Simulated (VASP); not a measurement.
# LaAlTe3 (Pm-3m) in VASP: notebook

Runs on LaAlTe3. Level: LDA. Tasks: single point, relaxation of cell and atoms.

Everything below comes from runs of VASP 6.6.1. Logs are shortened: lines on timing, memory, paths and dates and some standing lists are left out, and cuts for length are marked.

### Step 1. The cell of the first run

The structure is cubic, space group Pm-3m (No. 221). The conventional cell has a = 5.257 Å, b = 5.257 Å, c = 5.257 Å, α = 90.00°, β = 90.00°, γ = 90.00°. Within 4.9 Å of La (site symmetry m-3m) lie 12 Te at 3.72 Å and 8 Al at 4.55 Å. Al (site symmetry m-3m) has 6 Te at 2.63 Å within 3.5 Å. Within 3.5 Å of Te (site symmetry 4/mmm) lie 2 Al at 2.63 Å.

### Step 2. Single point, LDA

Input file INCAR:

```
SYSTEM = LaAlTe3
PREC = Accurate
ENCUT = 520
EDIFF = 1E-6
ISMEAR = 0
SIGMA = 0.1
LREAL = .FALSE.
LASPH = .TRUE.
NELM = 60
ALGO = Normal
ISIF = 2
LWAVE = .FALSE.
LCHARG = .TRUE.
LELF = .TRUE.
LVHAR = .TRUE.
NBANDS = 24
```

Input file KPOINTS:

```
Automatic mesh
0
G
  6 6 6
  0 0 0
```

Input file POSCAR:

```
LaAlTe3
1.0
    5.2565556087      0.0000000000      0.0000000000
    0.0000000000      5.2565556087      0.0000000000
    0.0000000000      0.0000000000      5.2565556087
La Al Te
1 1 3
Direct
    0.0000000000      0.0000000000      0.0000000000
    0.5000000000      0.5000000000      0.5000000000
    0.5000000000      0.5000000000      0.0000000000
    0.5000000000      0.0000000000      0.5000000000
    0.0000000000      0.5000000000      0.5000000000
```

Potentials or basis: VASP PAW LDA potentials, release 64 (La, Al, Te).

Command:

```console
$ cat potpaw_LDA.64/La/POTCAR potpaw_LDA.64/Al/POTCAR potpaw_LDA.64/Te/POTCAR > POTCAR
$ mpirun -np 1 vasp_std > vasp.out
```

OUTCAR:

```text
SYSTEM = LaAlTe3
   PREC = Accurate
   ENCUT = 520
   EDIFF = 1E-6
   ISMEAR = 0
   LREAL = .FALSE.
   LASPH = .TRUE.
   NELM = 60
   ISIF = 2

 ion  position               nearest neighbor table
   1  0.000  0.000  0.000-
   2  0.500  0.500  0.500-   3 2.63   4 2.63   5 2.63   3 2.63   4 2.63   5 2.63
   3  0.500  0.500  0.000-   2 2.63   2 2.63
   4  0.500  0.000  0.500-   2 2.63   2 2.63
   5  0.000  0.500  0.500-   2 2.63   2 2.63

  LATTYP: Found a simple cubic cell.
 ALAT       =     5.2565556087

  Lattice vectors:

 A1 = (   5.2565556087,   0.0000000000,   0.0000000000)
 A2 = (   0.0000000000,   5.2565556087,   0.0000000000)
 A3 = (   0.0000000000,   0.0000000000,   5.2565556087)

Analysis of symmetry for initial positions (statically):
=====================================================================
 Subroutine PRICEL returns:
 Original cell was already a primitive cell.

 Routine SETGRP: Setting up the symmetry group for a
 simple cubic supercell.

 Subroutine GETGRP returns: Found 48 space group operations
 (whereof 48 operations were pure point group operations)
 out of a pool of 48 trial point group operations.

The static configuration has the point symmetry O_h .

Analysis of symmetry for dynamics (positions and initial velocities):
=====================================================================
 Subroutine PRICEL returns:
 Original cell was already a primitive cell.

 Routine SETGRP: Setting up the symmetry group for a
 simple cubic supercell.

 Subroutine GETGRP returns: Found 48 space group operations
 (whereof 48 operations were pure point group operations)
 out of a pool of 48 trial point group operations.

The dynamic configuration has the point symmetry O_h .

 Subroutine INISYM returns: Found 48 space group operations
 (whereof 48 operations are pure point group operations),
 and found     1 'primitive' translations

----------------------------------------------------------------------------------------

                                     Primitive cell

  volume of cell :     145.2459

  direct lattice vectors                    reciprocal lattice vectors
     5.256555609  0.000000000  0.000000000     0.190238642  0.000000000  0.000000000
     0.000000000  5.256555609  0.000000000     0.000000000  0.190238642  0.000000000
     0.000000000  0.000000000  5.256555609     0.000000000  0.000000000  0.190238642
[... 85 lines left out ...]
   EDIFF  = 0.1E-05   stopping-criterion for ELM
   LREAL  =      F    real-space projection
   EDIFFG = 0.1E-04   stopping-criterion for IOM
   NSW    =      0    number of steps for IOM
   IBRION =     -1    ionic relax: 0-MD 1-quasi-New 2-CG
   NFREE  =      0    steps in history (QN), initial steepest desc. (CG)
   ISIF   =      2    stress and relaxation
   ISYM   =      2    0-nonsym 1-usesym 2-fastsym
   POTIM  = 0.5000    time-step for ionic-motion
   TEBEG  =    0.0;   TEEND  =   0.0 temperature during run
   PSTRESS=    0.0 pullay stress
   NELECT =      32.0000    total number of electrons
   NUPDOWN=      -1.0000    fix difference up-down
   EMIN   =  10.00;   EMAX   =-10.00  energy-range for DOS
   EFERMI =   0.00;   METHOD = LEGACY
   ISMEAR =     0;   SIGMA  =   0.10  broadening in eV -4-tet -1-fermi 0-gaus
   EFERMI_NEDOS =   21; number of points for ismear=-14 and -15
   IALGO  =     38    algorithm
   IMIX   =      4    mixing-type and parameters
     AMIX     =   0.40;   BMIX     =  1.00
     AMIX_MAG =   1.60;   BMIX_MAG =  1.00
  volume/ion in A,a.u.               =      29.05       196.03
  Fermi-wavevector in a.u.,A,eV,Ry     =   0.988758  1.868483 13.301645  0.977643
  Thomas-Fermi vector in A             =   2.120308
   LORBIT       =      0    0 simple, 1 ext, 2 COOP (PROOUT), +10 PAW based schemes
   GGA     = CA    functional components
   LHFCALC =     F    Hartree Fock is set to
   AEXX    =    0.0000 exact exchange contribution
   IVDW    =     0    specifies the selected vdW correction
   LEPSILON=     F    determine dielectric tensor
   LRPA    =     F    only Hartree local field effects (RPA)
 non-spin polarized calculation
 Gauss-broadening in eV      SIGMA  =   0.10
  energy-cutoff  :      520.00
  volume of cell :      145.25
 maximum number of plane-waves:      3948
 NGX is ok and might be reduce to    40
   NGX = 19   NGY = 19   NGZ = 19

 number of electron      31.9999997 magnetization

 Free energy of the ion-electron system (eV)
  ---------------------------------------------------
  ext. energy  EPLUGINS =         0.00000000
  ---------------------------------------------------
  free energy    TOTEN  =       -24.17441410 eV

  energy without entropy =      -24.16891425  energy(sigma->0) =      -24.17166418

 E-fermi :   7.1982     XC(G=0):  -9.7962

 val. band max:        7.0955418618   @ k =   0.3333   0.3333   0.3333
 cond. band min:       7.2178664519   @ k =   0.5000   0.3333   0.3333
 fundamental gap:      0.1223245901
 Fermi energy:         7.1982198846

 k-point     1 :       0.0000    0.0000    0.0000
  band No.  band energies     occupation
      1     -26.3267      2.00000
      2      -9.9849      2.00000
      3      -9.9849      2.00000
      4      -9.9849      2.00000
      5      -5.6306      2.00000
      6      -2.9812      2.00000
[... 529 lines left out ...]
     23       8.7305      0.00000
     24       8.7305      0.00000

------------------------ aborting loop because EDIFF is reached ----------------------------------------

  FORCE on cell =-STRESS in cart. coord.  units (eV):
  Direction    XX          YY          ZZ          XY          YZ          ZX
  --------------------------------------------------------------------------------------
  -------------------------------------------------------------------------------------
  Total        0.1416807      0.1416807      0.1416807     -0.0000000      0.0000000     -0.0000000
  in kB        1.5628509      1.5628509      1.5628509     -0.0000000      0.0000000     -0.0000000
  external PRESSURE =       1.5628509 kB  Pullay stress =       0.0000000 kB

 VOLUME and BASIS-vectors are now :
 -----------------------------------------------------------------------------
  energy-cutoff  :      520.00
  volume of cell :      145.25
      direct lattice vectors                 reciprocal lattice vectors
     5.256555609  0.000000000  0.000000000     0.190238642  0.000000000  0.000000000
     0.000000000  5.256555609  0.000000000     0.000000000  0.190238642  0.000000000
     0.000000000  0.000000000  5.256555609     0.000000000  0.000000000  0.190238642

 POSITION                                       TOTAL-FORCE (eV/Angst)
 -----------------------------------------------------------------------------------
      0.00000      0.00000      0.00000         0.000000      0.000000      0.000000
      2.62828      2.62828      2.62828         0.000000      0.000000      0.000000
      2.62828      2.62828      0.00000         0.000000      0.000000      0.000000
      2.62828      0.00000      2.62828         0.000000      0.000000      0.000000
      0.00000      2.62828      2.62828         0.000000      0.000000      0.000000
 -----------------------------------------------------------------------------------
    total drift:                                0.000000     -0.000000     -0.000000

  FREE ENERGIE OF THE ION-ELECTRON SYSTEM (eV)
  ---------------------------------------------------
  free  energy   TOTEN  =       -24.1744141013 eV

  energy  without entropy=      -24.1689142489  energy(sigma->0) =      -24.17166418
```

Wall time 45 s (1 thread of Intel Xeon 6975P-C (Granite Rapids), shared host); peak memory 0.25 GiB.

What came out:

```yaml
Free_energy: -24.1744 eV
Pressure: 0.2 GPa
Band_gap_on_the_k_mesh: zero (band 16 reaches 7.55 eV, above the bottom of band 17 at 6.62 eV)
```

Levels at points of the mesh, in eV from the Fermi level:
```csv
k point,band 14,band 15,band 16,band 17,band 18,band 19
"(0.00, 0.00, 0.00)",-1.24,-0.35,-0.35,-0.35,0.67,0.67
"(0.50, 0.00, 0.00)",-2.19,-1.14,-1.14,0.93,0.96,1.02
"(0.50, 0.50, 0.00)",-2.04,-0.77,0.21,0.96,0.96,1.01
"(0.50, 0.50, 0.50)",0.35,0.35,0.35,1.00,1.00,1.00
```

Caveat: spin-orbit coupling is left out, which moves the levels of the heavy elements.

### Step 3. Relaxation of cell and atoms, LDA

This run uses another cell than the first one, of 30.37 Å³/atom, 1.045 times its volume.

Input file INCAR:

```
ALGO = Normal
EDIFF = 1E-6
EDIFFG = -0.003
ENCUT = 600
GGA = CA
IBRION = 2
ISIF = 3
ISMEAR = 0
LASPH = T
LCHARG = F
LREAL = F
LWAVE = F
NELM = 80
NSW = 100
PREC = Accurate
SIGMA = 0.1
```

Input file KPOINTS:

```
k-points
0
Gamma
  6 6 6
```

POSCAR, as its differences from that of step 2:

```diff
@@ -2,5 +2,5 @@
 1.0
-    5.2565556087      0.0000000000      0.0000000000
-    0.0000000000      5.2565556087      0.0000000000
-    0.0000000000      0.0000000000      5.2565556087
+    5.3350000000      0.0000000000      0.0000000000
+    0.0000000000      5.3350000000      0.0000000000
+    0.0000000000      0.0000000000      5.3350000000
 La Al Te
```

Potentials or basis: VASP PAW LDA potentials, release 64 (La, Al, Te).

Command:

```console
$ cat potpaw_LDA.64/La/POTCAR potpaw_LDA.64/Al/POTCAR potpaw_LDA.64/Te/POTCAR > POTCAR
$ mpirun -np 1 vasp_std > vasp.out
```

Wall time 2.4 min (1 thread of Intel Xeon 6975P-C (Granite Rapids), shared host); peak memory 0.34 GiB.

The run converged. Its results:

- Free energy: -24.1750 eV
- Relaxed volume: 29.12 Å³/atom
- Relaxed cell: a = 5.261 Å, b = 5.261 Å, c = 5.261 Å, α = 90.00°, β = 90.00°, γ = 90.00°
- Space group after relaxing (to 0.05 Å): Pm-3m (No. 221)
- Energy gained by relaxing: 9.0 meV/atom
- Ionic steps: 3
- Pressure after relaxing: 0.0 GPa
- Band gap on the k mesh: zero (band 16 reaches 7.52 eV, above the bottom of band 17 at 6.59 eV)

Step by step:
| step | energy change (eV) | largest force (eV/Å) | pressure (GPa) | volume (Å³) |
| --- | --- | --- | --- | --- |
| 1 | 0.0000 | 0.0000 | -2.21 | 151.85 |
| 2 | -0.0345 | 0.0000 | 1.19 | 142.81 |
| 3 | -0.0448 | 0.0000 | 0.01 | 145.62 |

Final structure:
```
La Al Te
1.0
     5.26106    0.00000    0.00000
     0.00000    5.26106    0.00000
     0.00000    0.00000    5.26106
La Al Te
1 1 3
Direct
  0.00000 0.00000 0.00000
  0.50000 0.50000 0.50000
  0.50000 0.50000 0.00000
  0.50000 0.00000 0.50000
  0.00000 0.50000 0.50000
```

Levels at points of the mesh, in eV from the Fermi level:
```
           k point  band 12  band 13  band 14  band 15  band 16  band 17  band 18  band 19  band 20
(0.00, 0.00, 0.00)    -1.23    -1.23    -1.23    -0.35    -0.35    -0.35     0.68     0.68     0.98
(0.50, 0.00, 0.00)    -2.51    -2.19    -2.19    -1.14    -1.14     0.93     0.96     1.01     1.02
(0.50, 0.50, 0.00)    -2.68    -2.03    -2.03    -0.77     0.21     0.95     0.95     1.00     1.03
(0.50, 0.50, 0.50)    -0.71    -0.71     0.35     0.35     0.35     0.99     0.99     0.99     1.02
```

Caveat: spin-orbit coupling is left out, which moves the levels of the heavy elements.
